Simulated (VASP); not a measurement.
**GaPPt5: which input changes matter**

Aim: change the input of a sound run on GaPPt5 piece by piece and see what each change does. All runs use LDA. The start is a computed cell from the Materials Project.

Program: VASP 6.6.1. Level of theory: LDA; plane waves and PAW (Ga_d, P, Pt). Results are calculated unless marked as measured.

### 1. The starting structure

The structure is tetragonal, space group P4/mmm (No. 123). Conventional cell: a = 3.918 Å, b = 3.918 Å, c = 6.885 Å, α = 90.00°, β = 90.00°, γ = 90.00°. Ga has 12 Pt at 2.77 to 2.80 Å nearest. Nearest to P lie 8 Pt at 2.43 Å. Pt has 2 P at 2.43 Å and 6 Pt at 2.77 to 2.80 Å and 2 Ga at 2.80 Å nearest. Nearest to Pt lie 4 Ga at 2.77 Å and 8 Pt at 2.80 Å. Farther neighbours are not listed.

### 2. Reference run

A single point writes out density, ELF and potential. LDA, the lowest rung, knows the local density alone.

File INCAR:

```
SYSTEM = GaPPt5
PREC = Accurate
ENCUT = 400
EDIFF = 1E-06
NELM = 100
ISMEAR = -1
SIGMA = 0.05
LREAL = .FALSE.
ALGO = Normal
GGA = CA
NBANDS = 42
LASPH = .TRUE.
LORBIT = 11
LWAVE = .FALSE.
LCHARG = .TRUE.
ISIF = 2
LELF = .TRUE.
LVHAR = .TRUE.
```

File POSCAR:

```
GaPPt5
1.0
    3.9176303600      0.0000000000      0.0000000000
    0.0000000000      3.9176303600      0.0000000000
    0.0000000000      0.0000000000      6.8845979100
Ga P Pt
1 1 5
Direct
    0.5000000000      0.5000000000      0.0000000000
    0.0000000000      0.0000000000      0.5000000000
    0.0000000000      0.5000000000      0.2899181300
    0.0000000000      0.5000000000      0.7100818700
    0.5000000000      0.0000000000      0.2899181300
    0.5000000000      0.0000000000      0.7100818700
    0.0000000000      0.0000000000      0.0000000000
```

File KPOINTS:

```
Automatic mesh
0
Gamma
6 6 4
0 0 0
```

The projector-augmented-wave data sets are Ga_d, P and Pt (LDA family, release 64).

The run is started by

```console
> mpirun -np 8 vasp_std
```

The log of the run:

```text
[banner, memory and clock lines left out]
running    8 mpi-ranks, on    1 nodes
 distrk:  each k-point on    8 cores,    1 groups
 distr:  one band on    1 cores,    8 groups

 POSCAR found type information on POSCAR GaP Pt
 POSCAR found :  3 types and       7 ions
|                                                                             |
|           W    W    AA    RRRRR   N    N  II  N    N   GGGG   !!!           |
|           W    W   A  A   R    R  NN   N  II  NN   N  G    G  !!!           |
|           W    W  A    A  R    R  N N  N  II  N N  N  G       !!!           |
|           W WW W  AAAAAA  RRRRR   N  N N  II  N  N N  G  GGG   !            |
|           WW  WW  A    A  R   R   N   NN  II  N   NN  G    G                |
|           W    W  A    A  R    R  N    N  II  N    N   GGGG   !!!           |
|                                                                             |
|     For optimal performance we recommend to set                             |
|       NCORE = 2 up to number-of-cores-per-socket                            |
|     NCORE specifies how many cores store one orbital (NPAR=cpu/NCORE).      |
|     This setting can greatly improve the performance of VASP for DFT.       |
|     The default, NCORE=1 might be grossly inefficient on modern             |
|     multi-core architectures or massively parallel machines. Do your        |
|     Unfortunately you need to use the default for GW and RPA                |
|     calculations (for HF NCORE is supported but not extensively tested      |
|     yet).                                                                   |
|                                                                             |

 LDA part: xc-table for (Slater(with rela. corr.)+CA(PZ))
 , standard interpolation
|                                                                             |
|           W    W    AA    RRRRR   N    N  II  N    N   GGGG   !!!           |
|           W    W   A  A   R    R  NN   N  II  NN   N  G    G  !!!           |
|           W    W  A    A  R    R  N N  N  II  N N  N  G       !!!           |
|           W WW W  AAAAAA  RRRRR   N  N N  II  N  N N  G  GGG   !            |
|           WW  WW  A    A  R   R   N   NN  II  N   NN  G    G                |
|           W    W  A    A  R    R  N    N  II  N    N   GGGG   !!!           |
|                                                                             |
|     The number of bands has been changed from the values supplied in        |
|     The orbitals not found in the WAVECAR file will be initialized with     |
|     random numbers, which is usually adequate. For correlated               |
|     calculations, however, you should redo the groundstate calculation.     |
|     I found NBANDS = 42. Now, NBANDS = 48.                                  |
|                                                                             |

 POSCAR, INCAR and KPOINTS ok, starting setup
 FFT: planning ... GRIDC
 FFT: planning ... GRID_SOFT
 FFT: planning ... GRID
 WAVECAR not read
 entering main loop
       N       E                     dE             d eps       ncg     rms          rms(c)
DAV:   1     0.505508845372E+03    0.50551E+03   -0.26148E+04  3248   0.149E+03
DAV:   2     0.615258022728E+01   -0.49936E+03   -0.46049E+03  3104   0.436E+02
DAV:   3    -0.505502264825E+02   -0.56703E+02   -0.54601E+02  3216   0.110E+02
DAV:   4    -0.526874939015E+02   -0.21373E+01   -0.21276E+01  3416   0.237E+01
DAV:   5    -0.527413987801E+02   -0.53905E-01   -0.53896E-01  3232   0.352E+00    0.280E+01
DAV:   6    -0.507457333479E+02    0.19957E+01   -0.52387E+00  3232   0.127E+01    0.142E+01
DAV:   7    -0.505952013935E+02    0.15053E+00   -0.76227E-01  3560   0.738E+00    0.598E+00
DAV:   8    -0.505200459683E+02    0.75155E-01   -0.49709E-01  3192   0.578E+00    0.248E+00
DAV:   9    -0.504848159708E+02    0.35230E-01   -0.99641E-02  3216   0.231E+00    0.472E-01
DAV:  10    -0.504841347672E+02    0.68120E-03   -0.58114E-03  3856   0.490E-01    0.215E-01
DAV:  11    -0.504841196454E+02    0.15122E-04   -0.46010E-04  3328   0.111E-01    0.474E-02
DAV:  12    -0.504841089089E+02    0.10737E-04   -0.55899E-05  3496   0.525E-02    0.189E-02
DAV:  13    -0.504841083280E+02    0.58088E-06   -0.36790E-06  3304   0.115E-02
   1 F= -.50484108E+02 E0= -.50478119E+02  d E =-.119787E-01
```

Wall time 8.4 s (8 MPI ranks of Intel Xeon 6975P-C (Granite Rapids), shared host); peak memory 1.1 GiB.

Lines that name or quote the potential files are left out of all logs, and their timing lines are given in words.

Parts of OUTCAR (step 2):

```text
ion  position               nearest neighbor table
   1  0.500  0.500  0.000-   7 2.77   7 2.77   7 2.77   7 2.77   3 2.80   5 2.80   6 2.80   4 2.80
                             3 2.80   4 2.80   5 2.80   6 2.80
   2  0.000  0.000  0.500-   3 2.43   4 2.43   5 2.43   6 2.43   3 2.43   4 2.43   5 2.43   6 2.43

  LATTYP: Found a simple tetragonal cell.
 ALAT       =     3.9176303600
 C/A-ratio  =     1.7573372874

 Subroutine GETGRP returns: Found 16 space group operations
 (whereof 16 operations were pure point group operations)

The static configuration has the point symmetry D_4h.

 Found     30 irreducible k-points:

   k-points           NKPTS =     30   k-points in BZ     NKDIM =     30   number of bands    NBANDS=     48

   dimension x,y,z NGX =    28 NGY =   28 NGZ =   48
   dimension x,y,z NGXF=    56 NGYF=   56 NGZF=   96

   ENCUT  =  400.0 eV  29.40 Ry    5.42 a.u.   6.39  6.39 11.23*2*pi/ulx,y,z

   NELECT =      68.0000    total number of electrons

 k-points in reciprocal lattice and weights: Automatic mesh
   0.00000000  0.00000000  0.00000000       0.007
   0.16666667  0.00000000  0.00000000       0.028
   0.33333333  0.00000000  0.00000000       0.028
   0.50000000  0.00000000  0.00000000       0.014
   0.16666667  0.16666667  0.00000000       0.028
   0.33333333  0.16666667  0.00000000       0.056
   0.50000000  0.16666667  0.00000000       0.028
   0.33333333  0.33333333  0.00000000       0.028
   0.50000000  0.33333333  0.00000000       0.028
[...]
0.50000000  0.33333333  0.50000000       0.028
   0.50000000  0.50000000  0.50000000       0.007

 average (electrostatic) potential at core
       1 -61.2050       2 -80.8350       3 -63.9027       4 -63.9027       5 -63.9027
       6 -63.9027       7 -63.5172

 E-fermi :  10.6428

 k-point     1 :       0.0000    0.0000    0.0000
  band No.  band energies     occupation
    ...
     31       9.3208      2.00000
     32       9.5664      2.00000
     33       9.5664      2.00000
     34      10.6493      0.93522
     35      10.6920      0.54442
     36      12.1156      0.00000
     37      12.1928      0.00000
     38      14.7071      0.00000
     39      14.7071      0.00000
     40      15.0769      0.00000
    ...

 k-point     2 :       0.1667    0.0000    0.0000
  band No.  band energies     occupation
    ...
     30       8.9169      2.00000
     31       9.0132      2.00000
     32       9.1422      2.00000
     33       9.4223      2.00000
     34      10.1916      1.99976
     35      11.2879      0.00000
     36      11.7923      0.00000
     37      12.9898      0.00000
     38      13.7337      0.00000
     39      14.0293      0.00000
    ...

 k-point     3 :       0.3333    0.0000    0.0000
  band No.  band energies     occupation
    ...
     30       8.4430      2.00000
     31       8.6779      2.00000
     32       8.9628      2.00000
     33       9.2010      2.00000
     34       9.7712      2.00000
     35      11.1127      0.00017
     36      11.6778      0.00000
     37      12.1980      0.00000
     38      13.5643      0.00000
     39      14.3969      0.00000
    ...

  Total       -4.9263397     -4.9263397     -4.6706418      0.0000000      0.0000000     -0.0000000
  in kB      -74.6980805    -74.6980805    -70.8209334      0.0000000      0.0000000     -0.0000000
  external PRESSURE =     -73.4056981 kB  Pullay stress =       0.0000000 kB

  energy-cutoff  :      400.00
  volume of cell :      105.66
      direct lattice vectors                 reciprocal lattice vectors
     3.917630360  0.000000000  0.000000000     0.255256343  0.000000000  0.000000000
     0.000000000  3.917630360  0.000000000     0.000000000  0.255256343  0.000000000
     0.000000000  0.000000000  6.884597910     0.000000000  0.000000000  0.145251765

 POSITION                                       TOTAL-FORCE (eV/Angst)
 -----------------------------------------------------------------------------------
      1.95882      1.95882      0.00000        -0.000000      0.000000      0.000000
      0.00000      0.00000      3.44230        -0.000000      0.000000      0.000000
      0.00000      1.95882      1.99597         0.000000     -0.000000      0.020671
      0.00000      1.95882      4.88863        -0.000000     -0.000000     -0.020671
      1.95882      0.00000      1.99597        -0.000000     -0.000000      0.020671
      1.95882      0.00000      4.88863         0.000000     -0.000000     -0.020671
      0.00000      0.00000      0.00000        -0.000000      0.000000      0.000000
 -----------------------------------------------------------------------------------
    total drift:                                0.000000      0.000000      0.000000

  FREE ENERGIE OF THE ION-ELECTRON SYSTEM (eV)
  ---------------------------------------------------
  free  energy   TOTEN  =       -50.4841083280 eV

  energy  without entropy=      -50.4721296337  energy(sigma->0) =      -50.47811898

 total charge
# of ion       s       p       d       tot
------------------------------------------
    1        0.810   0.670  10.050  11.530
    2        0.972   1.379   0.000   2.351
    3        0.631   0.623   8.182   9.435
    4        0.631   0.623   8.182   9.435
    5        0.631   0.623   8.182   9.435
    6        0.631   0.623   8.182   9.435
    7        0.615   0.555   8.190   9.360
--------------------------------------------------
tot          4.919   5.096  50.966  60.981

[... 3 further parts left out ...]
```

The k-mesh is coarse for a metal. At this level the cell is under a tension of 7.3 GPa, so at these settings it is away from equilibrium.

Numbers from this step:

- SCF cycles: 13
- electrons: 68
- bands: 48
- irreducible k-points: 30
- symmetry operations: 16
- free energy (TOTEN): -50.4841 eV
- energy at zero smearing: -50.4781 eV
- Fermi energy: 10.64 eV
- pressure: -7.341 GPa
- metallic: yes

Valence density in the ac plane at fractional y = 0.000, with atoms of P and Pt within 0.2 Å of it. It is the smooth field of the valence electrons, not physical close to the nuclei.

Values in e/Å³, 24 rows by 14 columns, each cell a mean:
```
 3.1  2.6  1.8  0.9  0.4  0.2  0.2  0.1  0.2  0.3  0.5  1.2  2.0  2.8
 2.3  1.9  1.3  0.7  0.4  0.2  0.2  0.2  0.2  0.3  0.4  0.8  1.5  2.0
 1.2  1.0  0.7  0.4  0.3  0.3  0.4  0.4  0.4  0.3  0.4  0.5  0.8  1.1
 0.5  0.5  0.4  0.4  0.4  0.6  0.9  1.0  0.8  0.6  0.4  0.4  0.4  0.5
 0.2  0.3  0.3  0.4  0.7  1.2  1.7  1.9  1.6  1.0  0.6  0.3  0.3  0.2
 0.2  0.2  0.3  0.5  1.1  1.9  2.6  2.9  2.4  1.6  0.9  0.4  0.2  0.2
 0.2  0.2  0.3  0.6  1.3  2.3  3.1  3.6  2.9  2.0  1.1  0.5  0.3  0.2
 0.3  0.3  0.4  0.6  1.2  2.0  2.7  3.1  2.6  1.8  1.0  0.5  0.3  0.3
 0.5  0.5  0.5  0.6  0.9  1.5  2.0  2.2  1.8  1.3  0.8  0.5  0.5  0.5
 0.6  0.7  0.6  0.6  0.6  0.8  1.0  1.2  1.0  0.7  0.6  0.6  0.7  0.6
 0.3  0.5  0.7  0.6  0.5  0.5  0.5  0.5  0.5  0.4  0.5  0.6  0.7  0.4
-0.2  0.2  0.7  0.6  0.4  0.3  0.3  0.3  0.3  0.4  0.5  0.6  0.6  0.1
 0.0  0.4  0.7  0.6  0.4  0.4  0.4  0.4  0.4  0.4  0.5  0.6  0.6  0.3
 0.6  0.7  0.7  0.6  0.6  0.7  0.9  1.0  0.8  0.6  0.6  0.6  0.7  0.6
 0.6  0.6  0.5  0.6  0.8  1.2  1.6  1.8  1.5  1.1  0.7  0.6  0.6  0.6
 0.3  0.4  0.4  0.6  1.1  1.9  2.5  2.8  2.4  1.6  0.9  0.5  0.4  0.3
 0.2  0.2  0.3  0.6  1.3  2.3  3.1  3.5  2.9  2.0  1.1  0.5  0.3  0.2
 0.2  0.2  0.3  0.5  1.2  2.1  2.8  3.2  2.6  1.8  0.9  0.4  0.2  0.2
 0.2  0.2  0.3  0.4  0.8  1.4  2.0  2.2  1.9  1.2  0.7  0.4  0.2  0.2
 0.4  0.4  0.3  0.4  0.5  0.8  1.1  1.3  1.1  0.7  0.4  0.3  0.3  0.4
 1.0  0.8  0.6  0.4  0.4  0.4  0.5  0.5  0.5  0.4  0.4  0.4  0.7  0.9
 1.9  1.6  1.0  0.6  0.3  0.3  0.2  0.2  0.2  0.3  0.4  0.7  1.2  1.7
 2.9  2.5  1.6  0.9  0.4  0.2  0.2  0.2  0.2  0.3  0.5  1.1  1.9  2.6
 3.6  2.9  2.0  1.0  0.4  0.2  0.1  0.1  0.2  0.3  0.6  1.3  2.3  3.1
```
Columns run along a (3.9 Å), rows up along c (6.9 Å). Atoms in or near the plane, at fractional coordinates: P at (0.00, 0.50), Pt at (0.50, 0.29), Pt at (0.50, 0.71), Pt at (0.00, 0.00).

Electrostatic potential energy in the ac plane at fractional y = 0.000, with atoms of P and Pt within 0.2 Å of it. With pseudopotentials it is smooth inside the atoms' cores, unlike the true potential.

Values in eV, 24 rows by 14 columns, each cell a mean:
```
-68 -63 -46 -22  -3   1   2   2   2   1  -7 -29 -53 -65
-57 -51 -34 -13  -1   1   1   1   1   1  -3 -19 -41 -53
-31 -25 -13  -3  -1  -1  -3  -4  -2  -1  -1  -5 -17 -27
 -7  -5  -2  -1  -3 -12 -21 -24 -19  -9  -2  -1  -3  -6
  1   1   0  -2 -15 -35 -47 -51 -45 -29 -10  -1   0   1
  2   2   0  -6 -28 -52 -63 -67 -62 -45 -21  -3   1   2
  1   1  -1  -9 -33 -58 -69 -71 -67 -51 -26  -5   0   1
 -2  -2  -2  -8 -30 -54 -66 -69 -64 -47 -23  -5  -2  -2
-12  -9  -6  -6 -19 -40 -52 -56 -50 -34 -14  -5  -7 -10
-51 -39 -17  -7  -7 -17 -27 -30 -25 -13  -6  -8 -24 -44
-72 -68 -38 -11  -4  -4  -6  -8  -6  -3  -5 -16 -51 -69
-72 -72 -51 -15  -4  -1  -1  -1  -1  -1  -5 -23 -63 -72
-72 -72 -45 -13  -4  -1  -2  -3  -2  -2  -5 -20 -58 -72
-61 -49 -22  -7  -6 -12 -20 -23 -19  -9  -5 -10 -31 -53
-22 -16  -8  -6 -14 -33 -44 -48 -42 -27 -10  -6 -10 -18
 -4  -3  -3  -7 -27 -51 -63 -66 -61 -44 -21  -5  -3  -4
  1   0  -1  -9 -33 -58 -69 -71 -67 -51 -26  -5   0   1
  2   2   0  -8 -30 -55 -66 -69 -64 -48 -23  -4   1   2
  1   1   0  -3 -19 -41 -53 -57 -51 -34 -13  -2   1   1
 -3  -2  -1  -1  -6 -20 -30 -34 -28 -15  -4  -1  -1  -2
-23 -19  -8  -2  -1  -3  -6  -7  -5  -2  -1  -3 -12 -20
-48 -42 -26  -9  -1   1   1   1   1   0  -2 -13 -33 -45
-66 -61 -44 -20  -3   1   2   2   2   1  -6 -27 -51 -63
-71 -66 -50 -25  -4   1   2   2   2   0  -8 -33 -57 -68
```
Columns run along a (3.9 Å; values clipped at the 3rd and 97th percentile), rows up along c (6.9 Å). Atoms in or near the plane, at fractional coordinates: P at (0.00, 0.50), Pt at (0.50, 0.29), Pt at (0.50, 0.71), Pt at (0.00, 0.00).

ELF in the ac plane at fractional y = 0.000, with atoms of P and Pt within 0.2 Å of it. It is the smooth field of the valence electrons, not physical close to the nuclei.

Ten even steps from '_' (0.00) to '@' (0.72), each cell a mean:
```
____::====::::..::--====..__
....--==----::::::--====::..
==========----==----========
============================
::::----==--....::--==----::
..::::----..______::==--::::
::::--====________..====::::
======++==..______::========
######**++::..__..--++**####
##@@@@%%++====--====**%%@@%%
++##@@@@**==========##@@@@**
::++@@@@##==------++%%@@%%==
--**@@@@**==------==##@@%%++
##%%@@%%**==========**@@@@%%
%%%%%%**++--::..::==++##%%%%
++++++++==..______::++++++++
::----====________..====--::
..::::==--..______::==--::::
::::----==::..__..--==--::::
--------====------====------
============================
::::--==------------====--::
____::====::::::::--====..__
____..====::::..::--==--____
```
Columns run along a (3.9 Å), rows up along c (6.9 Å). Atoms in or near the plane, at fractional coordinates: P at (0.00, 0.50), Pt at (0.50, 0.29), Pt at (0.50, 0.71), Pt at (0.00, 0.00).

The pressure is -7.34 GPa and the largest force 0.021 eV/Å, so the cell is not at a minimum at these settings.

(Continued in part 2 of 4.)

[Lines on the potential files, build, host, timing and source positions are cut from VASP's logs without a mark.]

[Logs are printed without paths, hosts, clocks, repeated set-up lines and the standing remarks that a program may print on its own settings, such as how far it seeks lower states.]

[Hosts, paths, dates, database ids (printed as entryN), source tags and the programs' standing remarks are cut or masked in the printed files.]

[A measured line is paired with the nearest computed mode of its activity, which favours agreement.]

[In band tables of VASP the shares of atoms and orbitals are scaled to a sum of 1 inside the atoms' spheres.]
